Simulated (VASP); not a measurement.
Computed with PBE GGA with D3 dispersion (zero damping), VASP's PBE PAW potentials (set 64) (plane waves; VASP).

VASP ran on this input.

INCAR:
```
SYSTEM=Mg2Si
PREC=Accurate; ENCUT=520; LREAL=.FALSE.
LASPH=.TRUE.
EDIFF=1E-7; NELM=100; ALGO=Normal
ISMEAR=-5
GGA=PE; IVDW=11
ISIF=2
LWAVE=.FALSE.; LCHARG=.TRUE.; LORBIT=11
NEDOS=601
LEFG=.TRUE.
```

File POSCAR:
```
Mg2Si
1
    0.0000000000     3.1409424294     3.1409424294
    3.1409424294     0.0000000000     3.1409424294
    3.1409424294     3.1409424294     0.0000000000
Mg Si
2 1
Direct
  0.2500000000   0.2500000000   0.2500000000
  0.7500000000   0.7500000000   0.7500000000
  0.0000000000   0.0000000000   0.0000000000
```

KPOINTS:
```
Automatic mesh
0
Gamma
7 7 7
0 0 0
```

POTCAR, in this order: Mg Si (PBE.64 set). Program: vasp_std.

What VASP printed:

**OSZICAR**
```
       N       E                     dE             d eps       ncg     rms          rms(c)
DAV:   1     0.499261528429E+01    0.49926E+01   -0.27540E+03   320   0.728E+02
DAV:   2    -0.912087006554E+01   -0.14113E+02   -0.13995E+02   456   0.645E+01
DAV:   3    -0.945150194826E+01   -0.33063E+00   -0.33063E+00   400   0.110E+01
DAV:   4    -0.945353244133E+01   -0.20305E-02   -0.20305E-02   544   0.929E-01
DAV:   5    -0.945353364600E+01   -0.12047E-05   -0.12047E-05   408   0.248E-02    0.357E+00
DAV:   6    -0.896430051015E+01    0.48923E+00   -0.11999E+00   336   0.462E+00    0.204E+00
DAV:   7    -0.889360978355E+01    0.70691E-01   -0.40375E-01   408   0.287E+00    0.941E-01
DAV:   8    -0.889351584967E+01    0.93934E-04   -0.10286E-02   376   0.763E-01    0.232E-01
DAV:   9    -0.889351586279E+01   -0.13126E-07   -0.10650E-04   496   0.798E-02    0.157E-01
DAV:  10    -0.889359164247E+01   -0.75780E-04   -0.15346E-04   344   0.757E-02    0.589E-02
DAV:  11    -0.889358776030E+01    0.38822E-05   -0.53400E-06   400   0.125E-02    0.326E-02
DAV:  12    -0.889358638118E+01    0.13791E-05   -0.10385E-05   352   0.152E-02    0.424E-03
DAV:  13    -0.889358647093E+01   -0.89746E-07   -0.42642E-07   400   0.390E-03
   1 F= -.95555687E+01 E0= -.95555687E+01  d E =0.000000E+00
```

OUTCAR:
```
------------------------ aborting loop because EDIFF is reached ----------------------------------------
 Edisp (eV)   -0.66198
  FORCE on cell =-STRESS in cart. coord.  units (eV):
  Direction    XX          YY          ZZ          XY          YZ          ZX
  --------------------------------------------------------------------------------------
  Total       0.02617     0.02617     0.02617     0.00000    -0.00000     0.00000
  in kB       0.67663     0.67663     0.67663     0.00000    -0.00000     0.00000
  external pressure =        0.68 kB  Pullay stress =        0.00 kB
  volume of cell :       61.97
      direct lattice vectors                 reciprocal lattice vectors
     0.000000000  3.140942429  3.140942429    -0.159187891  0.159187891  0.159187891
     3.140942429  0.000000000  3.140942429     0.159187891 -0.159187891  0.159187891
     3.140942429  3.140942429  0.000000000     0.159187891  0.159187891 -0.159187891
  FREE ENERGIE OF THE ION-ELECTRON SYSTEM (eV)
  ---------------------------------------------------
  free  energy   TOTEN  =        -9.5555686689 eV

  energy  without entropy=       -9.5555686689  energy(sigma->0) =       -9.55556867

 total charge

# of ion       s       p       d       tot
------------------------------------------
    1        0.183   0.148   0.026   0.356
    2        0.183   0.148   0.026   0.356
    3        0.753   0.971   0.000   1.724
--------------------------------------------------
tot          1.119   1.266   0.051   2.437

 Electric field gradients after diagonalization (V/A^2)
 (convention: |V_zz| > |V_xx| > |V_yy|)
----------------------------------------------------------------------
 ion       V_xx      V_yy      V_zz     asymmetry (V_yy - V_xx)/ V_zz
----------------------------------------------------------------------
   1       0.000     0.000    -0.000       0.000
   2       0.000     0.000    -0.000       0.000
   3      -0.000    -0.000     0.000       0.000
```
(Selected blocks of OUTCAR.)

The compound is Mg2Si in the antifluorite structure. It was relaxed first.
